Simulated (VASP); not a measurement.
## EuBe4: single point with PBE

The system is EuBe4.

```
CELL_PARAMETERS angstrom
4.09283 0.00000 0.00000
0.00000 4.09283 0.00000
0.00000 0.00000 4.09283
ATOMIC_POSITIONS crystal
Eu 0.00000 0.00000 0.00000
Be 0.00000 0.50000 0.50000
Be 0.50000 0.00000 0.50000
Be 0.50000 0.50000 0.00000
Be 0.50000 0.50000 0.50000
```

The cell was built by a generator and needn't be a form met in nature.

The cell isn't the ideal one: random cell by space group and Wyckoff sites (Pm-3m, No. 221).

```json
{
 "Program": "VASP 6.6.1",
 "Task": "single point",
 "Functional": "PBE",
 "Potentials or basis": "VASP PAW PBE potentials, release 64 (Eu, Be)",
 "Cutoff": "520 eV",
 "k mesh": "10 × 10 × 10",
 "Occupations": "gaussian, width 0.1 eV",
 "Spin": "collinear spin, typed start",
 "Starting moments": "[7.23, 0.0, 0.0, 0.0, 0.0] μB"
}
```

- Pressure: 0.0 GPa
- Band gap on the k mesh: none (metal or under the smearing width)
- Net moment: 7.17 μB per cell
- Site moments: Eu +6.48; Be +0.04, -0.06 μB
- Valence electrons inside the program's atomic spheres: Eu 14.78; Be 0.96, 1.26

Levels at points of the mesh, in eV from the Fermi level:
Spin up:
| k point | band 14 | band 15 | band 16 | band 17 | band 18 | band 19 |
| --- | --- | --- | --- | --- | --- | --- |
| (0.00, 0.00, 0.00) | -0.23 | -0.05 | -0.05 | -0.05 | 3.62 | 3.62 |
| (0.50, 0.00, 0.00) | -0.26 | -0.21 | -0.21 | 2.84 | 2.92 | 2.92 |
| (0.50, 0.50, 0.00) | -0.24 | -0.19 | 0.27 | 0.27 | 0.28 | 2.25 |
| (0.50, 0.50, 0.50) | -0.27 | -0.14 | -0.12 | -0.12 | -0.12 | 5.24 |
Spin down:
| k point | band 7 | band 8 | band 9 | band 10 | band 11 | band 12 |
| --- | --- | --- | --- | --- | --- | --- |
| (0.00, 0.00, 0.00) | -1.80 | -1.80 | -0.60 | -0.60 | 3.54 | 3.54 |
| (0.50, 0.00, 0.00) | -1.91 | -1.91 | 0.02 | 2.16 | 2.62 | 2.62 |
| (0.50, 0.50, 0.00) | -3.23 | -2.31 | -0.53 | 0.84 | 0.84 | 2.60 |
| (0.50, 0.50, 0.50) | -3.50 | -3.50 | -0.06 | -0.06 | -0.06 | 4.36 |

Run time: 5.5 min on 1 thread of Intel(R) Xeon(R) Platinum 8488C (Sapphire Rapids), on a shared host, peak memory 0.31 GiB.

Caveat: spin-orbit coupling is left out, which moves the levels of the heavy elements; without U or exact exchange the f levels are misplaced, which can close gaps and shift moments and volumes. The state reached can hang on the start; a lower one may exist.
